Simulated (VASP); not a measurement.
# CaGe2Rh2 (P-3m1) in VASP: single point with PBEsol

Aim: the single point of CaGe2Rh2 with PBEsol.

All numbers are computed with VASP 6.6.1; they aren't measurements. Logs are shortened: lines on timing, memory, paths and dates and some standing lists are left out, and cuts for length are marked.

**1. The cell of the first run**

The structure is trigonal, space group P-3m1 (No. 164). The conventional cell has a = 3.750 Å, b = 3.750 Å, c = 8.726 Å, α = 90.00°, β = 90.00°, γ = 120.00°. Ca (site symmetry -3m) has 6 Ge at 3.06 Å and 2 Rh at 3.13 Å and 6 Ca at 3.75 Å within 4.0 Å. Within 3.1 Å of Ge (site symmetry 3m) lie 3 Rh at 2.37 Å and 3 Ca at 3.06 Å. Within 3.2 Å of Rh (site symmetry 3m) lie 3 Ge at 2.37 Å and 1 Rh at 2.47 Å and 1 Ca at 3.13 Å.

**2. Single point, PBEsol**

INCAR reads:

```
SYSTEM = CaGe2Rh2
ALGO     = Fast           ! electronic algorithm
EDIFF    = 1E-6           ! SCF threshold, eV
ENCUT    = 520            ! plane-wave cutoff, eV
GGA      = PS             ! functional
ISIF     = 2              ! what is computed and relaxed
ISMEAR   = 0              ! smearing method
LASPH    = .True.         ! aspherical terms in the spheres
LCHARG   = .False.        ! write CHGCAR
LREAL    = .False.        ! projectors in reciprocal space
LWAVE    = .False.        ! write WAVECAR
NBANDS   = 42             ! bands
NELM     = 60             ! most SCF steps
PREC     = Accurate       ! precision mode
SIGMA    = 0.1            ! smearing width, eV
```

KPOINTS reads:

```
k-points
0
Gamma
  12 12 6
  0 0 0
```

POSCAR reads:

```
CaGe2Rh2
1.0
    3.7495267274      0.0000000000      0.0000000000
   -1.8747633637      3.2471853981      0.0000000000
    0.0000000000      0.0000000000      8.7255608341
Ca Ge Rh
1 2 2
Direct
    0.0000000000      0.0000000000      0.0000000000
    0.3333333333      0.6666666667      0.2483165297
    0.6666666667      0.3333333333      0.7516834703
    0.0000000000      0.0000000000      0.3585319438
    0.0000000000      0.0000000000      0.6414680562
```

Potentials or basis: VASP PAW PBE potentials, release 64 (Ca_sv, Ge_d, Rh_pv).

Run with:

```console
> cat potpaw_PBE.64/Ca_sv/POTCAR potpaw_PBE.64/Ge_d/POTCAR potpaw_PBE.64/Rh_pv/POTCAR > POTCAR
> mpirun -np 1 vasp_std > vasp.out
```

OUTCAR:

```text
SYSTEM = CaGe2Rh2
   EDIFF = 1E-6
   ENCUT = 520
   GGA = PS
   ISIF = 2
   ISMEAR = 0
   LASPH = .True.
   LREAL = .False.
   NELM = 60
   PREC = Accurate

 ion  position               nearest neighbor table
   1  0.000  0.000  0.000-   4 3.13   5 3.13
   2  0.333  0.667  0.248-   4 2.37   4 2.37   4 2.37
   3  0.667  0.333  0.752-   5 2.37   5 2.37   5 2.37
   4  0.000  0.000  0.359-   2 2.37   2 2.37   2 2.37   5 2.47   1 3.13
   5  0.000  0.000  0.641-   3 2.37   3 2.37   3 2.37   4 2.47   1 3.13

  LATTYP: Found a hexagonal cell.
 ALAT       =     3.7495267274
 C/A-ratio  =     2.3271099177

  Lattice vectors:

 A1 = (   3.7495267274,   0.0000000000,   0.0000000000)
 A2 = (  -1.8747633637,   3.2471853981,   0.0000000000)
 A3 = (   0.0000000000,   0.0000000000,   8.7255608341)

Analysis of symmetry for initial positions (statically):
=====================================================================
 Subroutine PRICEL returns:
 Original cell was already a primitive cell.

 Routine SETGRP: Setting up the symmetry group for a
 hexagonal supercell.

 Subroutine GETGRP returns: Found 12 space group operations
 (whereof 12 operations were pure point group operations)
 out of a pool of 24 trial point group operations.

The static configuration has the point symmetry D_3d.

Analysis of symmetry for dynamics (positions and initial velocities):
=====================================================================
 Subroutine PRICEL returns:
 Original cell was already a primitive cell.

 Routine SETGRP: Setting up the symmetry group for a
 hexagonal supercell.

 Subroutine GETGRP returns: Found 12 space group operations
 (whereof 12 operations were pure point group operations)
 out of a pool of 24 trial point group operations.

The dynamic configuration has the point symmetry D_3d.

 Subroutine INISYM returns: Found 12 space group operations
 (whereof 12 operations are pure point group operations),
 and found     1 'primitive' translations

----------------------------------------------------------------------------------------

                                     Primitive cell

  volume of cell :     106.2373

  direct lattice vectors                    reciprocal lattice vectors
     3.749526727  0.000000000  0.000000000     0.266700326  0.153979505  0.000000000
    -1.874763364  3.247185398  0.000000000     0.000000000  0.307959010  0.000000000
     0.000000000  0.000000000  8.725560834     0.000000000  0.000000000  0.114605814

  length of vectors
     3.749526727  3.749526727  8.725560834     0.307959010  0.307959010  0.114605814

  position of ions in fractional coordinates (direct lattice)
     0.000000000  0.000000000  0.000000000
     0.333333333  0.666666667  0.248316530
     0.666666667  0.333333333  0.751683470
     0.000000000  0.000000000  0.358531944
     0.000000000  0.000000000  0.641468056

  ion indices of the primitive-cell ions
   primitive index   ion index
                 1           1
                 2           2
                 3           3
                 4           4
                 5           5

----------------------------------------------------------------------------------------

 KPOINTS: k-points

Automatic generation of k-mesh.
 Grid dimensions read from file:
 generate k-points for:   12   12    6

 Generating k-lattice:

  Cartesian coordinates                     Fractional coordinates (reciprocal lattice)
     0.022225027  0.012831625  0.000000000     0.083333333  0.000000000  0.000000000
     0.000000000  0.025663251  0.000000000     0.000000000  0.083333333  0.000000000
     0.000000000  0.000000000  0.019100969     0.000000000  0.000000000  0.166666667

  Length of vectors
     0.025663251  0.025663251  0.019100969

  Shift w.r.t. Gamma in fractional coordinates (k-lattice)
     0.000000000  0.000000000  0.000000000

 Subroutine IBZKPT returns following result:
 ===========================================

 Found    100 irreducible k-points:

 Following reciprocal coordinates:
            Coordinates               Weight
  0.000000  0.000000  0.000000      1.000000
  0.083333  0.000000  0.000000      6.000000
  0.166667  0.000000  0.000000      6.000000
  0.250000  0.000000  0.000000      6.000000
  0.333333  0.000000  0.000000      6.000000
  0.416667  0.000000  0.000000      6.000000
[... 16 lines left out ...]
  0.166667  0.000000  0.166667      6.000000
  0.000000  0.166667  0.166667      6.000000
 [... further k-points ...]
   k-points           NKPTS =    100   k-points in BZ     NKDIM =    100   number of bands    NBANDS=     42
   number of dos      NEDOS =    301   number of ions     NIONS =      5
   total plane-waves  NPLWV =  54880
   dimension x,y,z NGX =    28 NGY =   28 NGZ =   70
   dimension x,y,z NGXF=    56 NGYF=   56 NGZF=  140
   ions per type =               1   2   2
   NGX,Y,Z   is equivalent  to a cutoff of  12.41, 12.41, 13.34 a.u.
   NGXF,Y,Z  is equivalent  to a cutoff of  24.83, 24.83, 26.67 a.u.
 SYSTEM =  CaGe2Rh2
   PREC   = accura    normal or accurate (medium, high low for compatibility)
   ISTART =      0    job   : 0-new  1-cont  2-samecut
   ICHARG =      2    charge: 1-file 2-atom 10-const
   ISPIN  =      1    spin polarized calculation?
   LNONCOLLINEAR =      F non collinear calculations
   LSORBIT =      F    spin-orbit coupling
   LASPH  =      T    aspherical Exc in radial PAW
   ENCUT  =  520.0 eV  38.22 Ry    6.18 a.u.   6.97  6.97 16.22*2*pi/ulx,y,z
   NELM   =     60;   NELMIN=  2; NELMDL= -5     # of ELM steps
   EDIFF  = 0.1E-05   stopping-criterion for ELM
   LREAL  =      F    real-space projection
   EDIFFG = 0.1E-04   stopping-criterion for IOM
   NSW    =      0    number of steps for IOM
   IBRION =     -1    ionic relax: 0-MD 1-quasi-New 2-CG
   NFREE  =      0    steps in history (QN), initial steepest desc. (CG)
   ISIF   =      2    stress and relaxation
   ISYM   =      2    0-nonsym 1-usesym 2-fastsym
   POTIM  = 0.5000    time-step for ionic-motion
   TEBEG  =    0.0;   TEEND  =   0.0 temperature during run
   PSTRESS=    0.0 pullay stress
   NELECT =      68.0000    total number of electrons
   NUPDOWN=      -1.0000    fix difference up-down
   EMIN   =  10.00;   EMAX   =-10.00  energy-range for DOS
   EFERMI =   0.00;   METHOD = LEGACY
   ISMEAR =     0;   SIGMA  =   0.10  broadening in eV -4-tet -1-fermi 0-gaus
   EFERMI_NEDOS =   21; number of points for ismear=-14 and -15
   IALGO  =     68    algorithm
   IMIX   =      4    mixing-type and parameters
     AMIX     =   0.40;   BMIX     =  1.00
     AMIX_MAG =   1.60;   BMIX_MAG =  1.00
  volume/ion in A,a.u.               =      21.25       143.38
  Fermi-wavevector in a.u.,A,eV,Ry     =   1.410865  2.666149 27.082947  1.990540
  Thomas-Fermi vector in A             =   2.532775
   LORBIT       =      0    0 simple, 1 ext, 2 COOP (PROOUT), +10 PAW based schemes
   GGA     = PS    functional components
   LHFCALC =     F    Hartree Fock is set to
   AEXX    =    0.0000 exact exchange contribution
   IVDW    =     0    specifies the selected vdW correction
   LEPSILON=     F    determine dielectric tensor
   LRPA    =     F    only Hartree local field effects (RPA)
 non-spin polarized calculation
 RMM-DIIS sequential band-by-band and
 Gauss-broadening in eV      SIGMA  =   0.10
  energy-cutoff  :      520.00
  volume of cell :      106.24
 maximum number of plane-waves:      2892
   NGX = 13   NGY = 13   NGZ = 33

 number of electron      68.0000001 magnetization

 Free energy of the ion-electron system (eV)
  ---------------------------------------------------
  ext. energy  EPLUGINS =         0.00000000
  ---------------------------------------------------
  free energy    TOTEN  =       -28.96669526 eV

  energy without entropy =      -28.94839519  energy(sigma->0) =      -28.95754522

 E-fermi :   5.4298     XC(G=0): -10.7396

 val. band max:        5.4218290451   @ k =   0.1667   0.0833   0.3333
 cond. band min:       5.4333984913   @ k =   0.4167   0.1667   0.3333
 fundamental gap:      0.0115694462
 Fermi energy:         5.4298054659

 k-point     1 :       0.0000    0.0000    0.0000
  band No.  band energies     occupation
      1     -40.8137      2.00000
      2     -40.5882      2.00000
      3     -40.5882      2.00000
      4     -40.5416      2.00000
      5     -40.5416      2.00000
      6     -40.3712      2.00000
[... 34 lines left out ...]
     41      10.2620      0.00000
     42      10.2620      0.00000

 k-point     2 :       0.0833    0.0000    0.0000
  band No.  band energies     occupation
      1     -40.8136      2.00000
      2     -40.5892      2.00000
      3     -40.5885      2.00000
      4     -40.5425      2.00000
      5     -40.5418      2.00000
      6     -40.3711      2.00000
[... 34 lines left out ...]
     41      10.2457      0.00000
     42      10.6143      0.00000

 k-point     3 :       0.1667    0.0000    0.0000
  band No.  band energies     occupation
      1     -40.8132      2.00000
      2     -40.5918      2.00000
      3     -40.5891      2.00000
      4     -40.5449      2.00000
      5     -40.5424      2.00000
      6     -40.3708      2.00000
[... 34 lines left out ...]
     41      10.0742      0.00000
     42      10.6844      0.00000

 k-point     4 :       0.2500    0.0000    0.0000
  band No.  band energies     occupation
      1     -40.8128      2.00000
      2     -40.5953      2.00000
      3     -40.5900      2.00000
      4     -40.5482      2.00000
      5     -40.5432      2.00000
      6     -40.3705      2.00000
[... 844 lines left out ...]
     41      10.3524      0.00000
     42      10.6765      0.00000

 k-point    23 :       0.1667    0.0000    0.1667
  band No.  band energies     occupation
      1     -40.8132      2.00000
      2     -40.5918      2.00000
      3     -40.5891      2.00000
      4     -40.5449      2.00000
      5     -40.5424      2.00000
      6     -40.3708      2.00000
[... 34 lines left out ...]
     41      10.2658      0.00000
     42      10.8562      0.00000

 k-point    24 :       0.0000    0.1667    0.1667
  band No.  band energies     occupation
      1     -40.8132      2.00000
      2     -40.5918      2.00000
      3     -40.5891      2.00000
      4     -40.5449      2.00000
      5     -40.5424      2.00000
      6     -40.3708      2.00000
[... 34 lines left out ...]
     41      10.1632      0.00000
     42      10.5491      0.00000

 [... further k-points ...]

------------------------ aborting loop because EDIFF is reached ----------------------------------------

  FORCE on cell =-STRESS in cart. coord.  units (eV):
  Direction    XX          YY          ZZ          XY          YZ          ZX
  --------------------------------------------------------------------------------------
  -------------------------------------------------------------------------------------
  Total        0.0248493      0.0248493     -0.0227119      0.0000000      0.0000000      0.0000000
  in kB        0.3747547      0.3747547     -0.3425208      0.0000000      0.0000000      0.0000000
  external PRESSURE =       0.1356628 kB  Pullay stress =       0.0000000 kB

 VOLUME and BASIS-vectors are now :
 -----------------------------------------------------------------------------
  energy-cutoff  :      520.00
  volume of cell :      106.24
      direct lattice vectors                 reciprocal lattice vectors
     3.749526727  0.000000000  0.000000000     0.266700326  0.153979505  0.000000000
    -1.874763364  3.247185398  0.000000000     0.000000000  0.307959010  0.000000000
     0.000000000  0.000000000  8.725560834     0.000000000  0.000000000  0.114605814

 POSITION                                       TOTAL-FORCE (eV/Angst)
 -----------------------------------------------------------------------------------
      0.00000      0.00000      0.00000         0.000000      0.000000      0.000000
     -0.00000      2.16479      2.16670        -0.000000     -0.000000     -0.006081
      1.87476      1.08240      6.55886         0.000000      0.000000      0.006081
      0.00000      0.00000      3.12839        -0.000000      0.000000      0.024031
      0.00000      0.00000      5.59717         0.000000     -0.000000     -0.024031
 -----------------------------------------------------------------------------------
    total drift:                                0.000000     -0.000000      0.000000

  FREE ENERGIE OF THE ION-ELECTRON SYSTEM (eV)
  ---------------------------------------------------
  free  energy   TOTEN  =       -28.9666952557 eV

  energy  without entropy=      -28.9483951895  energy(sigma->0) =      -28.95754522
```

Wall time 13 min (1 thread of Intel Xeon 6975P-C (Granite Rapids), shared host); peak memory 0.52 GiB.

What came out:

| Property | Result |
| --- | --- |
| Free energy | -28.9667 eV |
| Pressure | 0.0 GPa |
| Largest force | 0.024 eV/Å |
| Band gap on the k mesh | zero (bands 34 and 35 overlap by 1.29 eV) |

Forces in eV/Å, atoms in the order of the input:
```
Ca   0.000  0.000  0.000
Ge   0.000  0.000 -0.006
Ge   0.000  0.000  0.006
Rh   0.000  0.000  0.024
Rh   0.000  0.000 -0.024
```

Levels at points of the mesh, in eV from the Fermi level:
| k point | band 32 | band 33 | band 34 | band 35 | band 36 | band 37 |
| --- | --- | --- | --- | --- | --- | --- |
| (0.00, 0.00, 0.00) | -1.24 | -1.24 | 0.41 | 2.36 | 2.55 | 2.55 |
| (0.50, 0.00, 0.00) | -1.37 | -0.71 | -0.30 | 0.11 | 0.21 | 1.64 |
| (0.00, 0.00, 0.50) | -1.19 | -1.19 | -0.47 | 2.50 | 2.50 | 3.89 |
| (0.50, 0.00, 0.50) | -1.34 | -0.77 | -0.22 | -0.03 | 0.55 | 1.42 |

Caveat: the PAW data sets were made with another functional, which shifts forces and pressure a little.
